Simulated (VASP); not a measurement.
```yaml
crystal:
  lattice:
    - [1.51500, -2.62406, 0.00000]
    - [1.51500, 2.62406, 0.00000]
    - [0.00000, 0.00000, 3.23000]
  atoms:
    - { symbol: Ti, position: [0.00000, 0.00000, 0.00000] }
    - { symbol: B, position: [0.33333, 0.66667, 0.50000] }
    - { symbol: B, position: [0.66667, 0.33333, 0.50000] }
```

The base run (VASP): PBE GGA, plane waves, VASP's PBE PAW potentials (set 64). Run with 520 eV cut-off, 10×10×9 Γ-centred mesh, first-order Methfessel-Paxton smearing of 0.10 eV, potentials Ti_sv B.

One setting is varied; ΔE counts from the highest cut-off, 700 eV. The base run took about 30 core-seconds. The timings are rough (shared machines, no repeats); factors under 2 mean little.

The pressure holds a Pulay error that falls with the cut-off, as the column shows.

```tsv
setting	cost over the base run	electronic steps	ΔE (meV/atom)	pressure (GPa)
ENCUT = 350	within a factor of 2	14	5.2	-0.46
ENCUT = 400	within a factor of 2	13	3.1	-0.09
ENCUT = 450	within a factor of 2	13	1.9	0.11
base run	reference	13	1.2	0.21
ENCUT = 500	within a factor of 2	13	1.3	0.21
ENCUT = 600	within a factor of 2	13	0.6	0.18
ENCUT = 700	within a factor of 2	13	0.0	0.22
ENCUT = 650	within a factor of 2	13	0.2	0.19
```

Left out are runs that failed, have no time on record or changed the cell.

The compound is TiB2 in the AlB2 type structure. The cell was not relaxed at this level.
